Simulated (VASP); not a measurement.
```
Mn3Si
1.0
    0.00000     2.82192     2.82192
    2.82192     0.00000     2.82192
    2.82192     2.82192     0.00000
Mn Si
3 1
Cartesian
  1.41096   1.41096   1.41096
  4.23288   4.23288   4.23288
  2.82192   2.82192   2.82192
  0.00000   0.00000   0.00000
```

Computed with LDA (Ceperley-Alder, Perdew-Zunger), VASP's LDA PAW potentials (set 64) (plane waves; VASP 6.6.1). Run with 300 eV cut-off, 7×7×7 Γ-centred mesh, Fermi-Dirac smearing of 0.10 eV, potentials Mn_pv Si.

At this cut-off the stress carries a Pulay error, which pulls relaxed volumes low. Energy and stress use the plane-wave basis of the starting cell. The run has a spin-polarised start. Other spin orders were not tried in this run.

Problem. The ions, cell shape and volume are relaxed. Predict the relaxed structure.

Solution. 
```
Mn3Si
1.0
    0.00000     2.74623     2.74623
    2.74623     0.00000     2.74623
    2.74623     2.74623     0.00000
Mn Si
3 1
Cartesian
  1.37312   1.37312   1.37312
  4.11935   4.11935   4.11935
  2.74623   2.74623   2.74623
  2.74623   0.00000   2.74623
```
Space group Fm-3m (225), at a tolerance of 0.03 Å. The cell ends with 1.45 μB, on the sites -0.07 -0.07 1.54 0.02 μB.

Problem. How do energy and volume change from the first to the last step?

Solution. The energy (σ→0) changes by -56.2 meV/atom and the volume by -7.8 %, in 4 ionic steps.

The structure comes from a computed database's Mn3Si entry (Fm-3m); how it stands against other phases isn't given here. This run relaxes it. Symmetry was kept, so distortions that lower it aren't found. The run is one of a series of settings (EDIFFG = -0.01, IBRION = 2, ISIF = 3, NSW = 50 against the base run), some of them coarse on purpose.
